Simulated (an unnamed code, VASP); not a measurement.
# Cross-check of WS2 between VASP and the unnamed code, part 2 of 2

Aim: how closely do two programs agree when they are given the same cell, functional and k mesh? The cell is taken from a series of runs on this material, whose earlier steps may have relaxed, scaled, displaced or heated it; both programs get it as it stands.

VASP 6.6.1 and the unnamed code.

So far: The structure; the unnamed code: single point, PBE, pair 1; VASP: single point, PBE, pair 1; Differences; the unnamed code: single point, PBE, pair 2.

## Step 6: VASP: single point, PBE, pair 2

Level of this step: PBE, no spin polarisation; plane waves and PAW (W, S) (VASP).

The same cell, functional and mesh now go to VASP, with its own data sets.

Input file INCAR:

```
SYSTEM = WS2
PREC = Accurate
ENCUT = 520
EDIFF = 1E-06
NELM = 120
ISMEAR = 0
SIGMA = 0.01
LREAL = .FALSE.
ALGO = Normal
GGA = PE
NBANDS = 24
LASPH = .TRUE.
LORBIT = 11
LWAVE = .FALSE.
LCHARG = .FALSE.
ISIF = 2
LDIPOL = .TRUE.
IDIPOL = 3
DIPOL = 0.5 0.5 0.5
LVHAR = .TRUE.
GGA_COMPAT = .FALSE.
EFERMI = MIDGAP
NELMDL = -8
KPAR = 2
```

Input file POSCAR:

```
WS2
1.0
    3.1569631836      0.0000000000      0.0000000000
   -1.5784815918      2.7340103158      0.0000000000
    0.0000000000      0.0000000000     42.9000000000
W S
2 4
Direct
    0.3333333333      0.6666666667      0.4221039433
    0.3333333333      0.6666666667      0.5778960567
    0.6666666666      0.3333333334      0.4588163664
    0.6666666666      0.3333333334      0.3853475740
    0.6666666666      0.3333333334      0.6146524260
    0.6666666666      0.3333333334      0.5411836336
```

Input file KPOINTS:

```
Automatic mesh
0
Gamma
12 12 1
0 0 0
```

The projector-augmented-wave data sets are W and S (PBE family, release 64).

Launch:

```
$ mpirun -np 2 vasp_std
```

Numbers of over 12 decimals in the logs are rounded to 6 here.

Output:

```text
[... set-up lines as in an earlier step ...]
 entering main loop
       N       E                     dE             d eps       ncg     rms          rms(c)
DAV:   1     0.291703043787E+03    0.29170E+03   -0.12476E+04   912   0.112E+03
DAV:   2    -0.825023087565E+01   -0.29995E+03   -0.28790E+03  1360   0.220E+02
DAV:   3    -0.491315026394E+02   -0.40881E+02   -0.40640E+02  1192   0.947E+01
DAV:   4    -0.502371428248E+02   -0.11056E+01   -0.10991E+01  1272   0.190E+01
[...]
DAV:  28    -0.473938903405E+02   -0.14194E-05   -0.69741E-08   544   0.124E-03    0.773E-04
DAV:  29    -0.473938918772E+02   -0.15367E-05   -0.48894E-08   600   0.933E-04    0.943E-04
DAV:  30    -0.473938922891E+02   -0.41187E-06   -0.14357E-08   528   0.522E-04
   1 F= -.47393892E+02 E0= -.47393892E+02  d E =0.000000E+00
```

Hardware: 2 MPI ranks of AMD EPYC 7R13 (Zen 3), shared host.

From OUTCAR (step 6):

```text
  Total        1.7227049      1.7227049      1.0082934      0.0000000      0.0000000     -0.0000000
  in kB        7.4540881      7.4540881      4.3628525      0.0000000      0.0000000     -0.0000000
  external PRESSURE =       6.4236762 kB  Pullay stress =       0.0000000 kB

 POSITION                                       TOTAL-FORCE (eV/Angst)
 -----------------------------------------------------------------------------------
     -0.00000      1.82267     18.10826        -0.000000      0.000000     -0.057961
     -0.00000      1.82267     24.79174        -0.000000      0.000000      0.057961
      1.57848      0.91134     19.68322         0.000000      0.000000     -0.048387
      1.57848      0.91134     16.53141        -0.000000     -0.000000     -0.050998
      1.57848      0.91134     26.36859        -0.000000     -0.000000      0.050998
      1.57848      0.91134     23.21678         0.000000      0.000000      0.048387
 -----------------------------------------------------------------------------------
    total drift:                                0.000001     -0.000000     -0.000000

  FREE ENERGIE OF THE ION-ELECTRON SYSTEM (eV)
  ---------------------------------------------------
  free  energy   TOTEN  =       -47.3938922891 eV

  energy  without entropy=      -47.3938922891  energy(sigma->0) =      -47.39389229

[... 1 part as in an earlier step ...]

[... 2 further parts left out ...]
[key lines of the parts left out:]
E-fermi :  -1.3818
```

## Step 7: Differences

What differs besides the data sets and the points named for the pairs above, as far as they apply: the data sets hold 52 valence electrons in the unnamed code (on its PAW soft_1 files) and 36 in VASP. Total energies have different zeros and are not compared.

The two programs side by side:

| quantity | unnamed code | VASP | difference |
| --- | --- | --- | --- |
| gap on the k mesh (eV) | 1.661 | 1.676 | -0.015 |

A gap on the mesh is an upper bound, since the band edges may lie between its points; neither run holds spin-orbit coupling, which can move the band edges of a compound of W. Where the cell holds vacuum, a pressure given here is an average over it and none of the material.

## Step 8: VASP: single point, PBE, pair 3

A single point takes one fixed geometry, so differences don't come from the geometry; what else differs is listed under the comparison.

INCAR is that of step 6.

Input file POSCAR:

```
WS2
1.0
    3.1572592609      0.0000000000      0.0000000000
   -1.5786296304      2.7342667263      0.0000000000
    0.0000000000      0.0000000000     42.8000000000
W S
2 4
Direct
    0.3333333334      0.6666666667      0.4224636502
    0.0000000000      0.0000000001      0.5775363498
    0.6666666667      0.3333333334      0.4592598620
    0.6666666667      0.3333333334      0.3856234056
    0.6666666667      0.3333333334      0.6143765944
    0.6666666667      0.3333333334      0.5407401380
```

KPOINTS is that of step 6.

Launch:

```
$ mpirun -np 2 vasp_std
```

Output:

```text
[... set-up lines as in an earlier step ...]
 entering main loop
       N       E                     dE             d eps       ncg     rms          rms(c)
DAV:   1     0.295742840639E+03    0.29574E+03   -0.12442E+04   912   0.112E+03
DAV:   2    -0.766673771207E+01   -0.30341E+03   -0.29267E+03  1416   0.222E+02
DAV:   3    -0.491255786594E+02   -0.41459E+02   -0.41201E+02  1176   0.948E+01
DAV:   4    -0.502355423663E+02   -0.11100E+01   -0.11053E+01  1272   0.191E+01
[...]
DAV:  29    -0.473909685186E+02   -0.11785E-05   -0.44337E-08   536   0.111E-03    0.121E-03
DAV:  30    -0.473909698897E+02   -0.13711E-05   -0.51652E-08   608   0.819E-04    0.259E-04
DAV:  31    -0.473909701433E+02   -0.25355E-06   -0.11664E-08   520   0.469E-04
   1 F= -.47390970E+02 E0= -.47390970E+02  d E =0.000000E+00
```

Hardware: 2 MPI ranks of AMD EPYC 7R13 (Zen 3), shared host.

OUTCAR, selected parts (step 8):

```text
  Total        1.7049199      1.7049199      1.0402338      0.0000000     -0.0000000      0.0000000
  in kB        7.3929822      7.3929822      4.5107283      0.0000000     -0.0000000      0.0000000
  external PRESSURE =       6.4322309 kB  Pullay stress =       0.0000000 kB

 POSITION                                       TOTAL-FORCE (eV/Angst)
 -----------------------------------------------------------------------------------
      0.00000      1.82284     18.08144        -0.000000     -0.000000     -0.060751
     -0.00000      0.00000     24.71856         0.000000      0.000000      0.060751
      1.57863      0.91142     19.65632        -0.000000     -0.000000     -0.057635
      1.57863      0.91142     16.50468         0.000000      0.000000     -0.050051
      1.57863      0.91142     26.29532        -0.000000      0.000000      0.050051
      1.57863      0.91142     23.14368         0.000000      0.000000      0.057635
 -----------------------------------------------------------------------------------
    total drift:                               -0.000000     -0.000000      0.000000

  FREE ENERGIE OF THE ION-ELECTRON SYSTEM (eV)
  ---------------------------------------------------
  free  energy   TOTEN  =       -47.3909701433 eV

  energy  without entropy=      -47.3909701433  energy(sigma->0) =      -47.39097014

[... 1 part as in an earlier step ...]

[... 2 further parts left out ...]
[key lines of the parts left out:]
E-fermi :  -1.3623
```

## Step 9: unnamed code: single point, PBE, pair 3

The same cell, functional and mesh now go to the unnamed code, which takes its cutoff from its data sets.

The cell is taken from a series of runs on this material, whose earlier steps may have relaxed, scaled, displaced or heated it; both programs get it as it stands.

Input file input.yaml:

```yaml
crystal:
  lattice:
    - [3.1572592609, 0.0, 0.0]
    - [-1.5786296304, 2.7342667263, 0.0]
    - [0.0, 0.0, 42.8]
  atoms:
    - { symbol: W, position: [0.3333333333, 0.6666666667, 0.4224636502] }
    - { symbol: S, position: [0.6666666667, 0.3333333333, 0.459259862] }
    - { symbol: S, position: [0.6666666667, 0.3333333333, 0.3856234056] }
    - { symbol: W, position: [0.0, 0.0, 0.5775363498] }
    - { symbol: S, position: [0.6666666667, 0.3333333333, 0.6143765944] }
    - { symbol: S, position: [0.6666666667, 0.3333333333, 0.540740138] }
  periodic: [true, true, false]
kpoints:
  mp_grid: { grid: [12, 12, 1] }
hamiltonian:
  xc: pbe
  pseudopotentials: { kind: paw, paw: { folder: soft_1 } }
scf:
  occupations: { method: fixed }
  n_extra_bands: 6
output:
  eigenvalues: true
  band_densities: [{ e_range: [-0.08, 0] }, { e_range: [1.59, 1.72] }]
  volumetric_format: npy
```

Launch:

```
$ dft run input.yaml --threads 3 --pin off --max-ram 92160MiB --backend cuda --events-out ev --progress --plain --runs-dir out --devices 1 --max-vram 13GiB
```

Output:

```text
[...]
GPUs: using 1 of 1 available (devices: 1).
[...]
GPU FFT provider: cuFFT
GPU libraries: cuBLAS 13.8.2, cuFFT 12.4.0, cuSOLVER 12.3.4
Crystal: 6 atoms, lattice volume = 369.483 Å³
Basis set: ecut = 420 eV, 7127 PW (Γ)
Bands: 32, of which v1, the nominal top of the filled ones, is band 26 counted from 1 (25 counted from 0)
Symmetry: 12 space group operations
[...]
k-points: 19 of 144
[...]
k-point 2: bands = [... 22 lower, -7.3123, -6.9233, -6.2181, -5.9336, -3.4754, -3.1735, -2.9677, -2.9145, ... 2 higher]
  k-point 18: bands = [... 22 lower, -8.3221, -7.9054, -5.6881, -5.6881, -3.7583, -3.7583, -2.4217, -2.4217, ... 2 higher]
--- Band densities, each state counted as filled ---
  window                                       electrons  max residual (eV)  cut levels
  e_range: [-0.08, 0]                           0.013889             3.6e-5           0
  e_range: [1.59, 1.72]                         0.083333             1.4e-4           0
[key lines of the parts left out:]
SCF converged after 11 iterations
Free energy (F): -24385.003990 eV
Fermi energy:    -5.484753 eV
```

It took 12 s on 1 × NVIDIA H100 80GB HBM3 (shared by up to 6 runs) with 3 threads of AMD EPYC 7R13 (Zen 3), shared host; peak memory 0.95 GiB.

## Step 10: Side by side

What differs besides the data sets and the points named for the pairs above, as far as they apply: the data sets hold 52 valence electrons in the unnamed code (on its PAW soft_1 files) and 36 in VASP. Total energies have different zeros and are not compared.

Both answers:

| quantity | unnamed code | VASP | difference |
| --- | --- | --- | --- |
| gap on the k mesh (eV) | 1.644 | 1.659 | -0.015 |

A gap on the mesh is an upper bound, since the band edges may lie between its points; neither run holds spin-orbit coupling, which can move the band edges of a compound of W. Where the cell holds vacuum, a pressure given here is an average over it and none of the material.

## Step 11: Outcome

```yaml
difference_in_gap_on_the_k_mesh_single_point_pbe_pair_1: -0.017 eV
difference_in_gap_on_the_k_mesh_single_point_pbe_pair_2: -0.015 eV
difference_in_gap_on_the_k_mesh_single_point_pbe_pair_3: -0.015 eV
```

In words: The difference in gap on the k mesh is -0.017 eV (single point, PBE, pair 1), within the 0.08 eV picked in this series as the mark of a large difference. The data sets hold unlike numbers of valence electrons (52 in the unnamed code and 36 in VASP), so part of the differences may come from the potentials. 4 further pairs of this series are not shown here. Such differences can come from data sets, numerical settings and the points named under the comparisons, not from the functional's error against experiment.

[Lines on the potential files, build, host, timing and source positions are cut from VASP's logs without a mark.]

[Logs are printed without paths, hosts, clocks, repeated set-up lines and the standing remarks that a program may print on its own settings, such as how far it seeks lower states.]

[Hosts, paths, dates, database ids (printed as entryN), source tags and the programs' standing remarks are cut or masked in the printed files.]

[VASP runs that did not converge can be left out without a line of their own.]
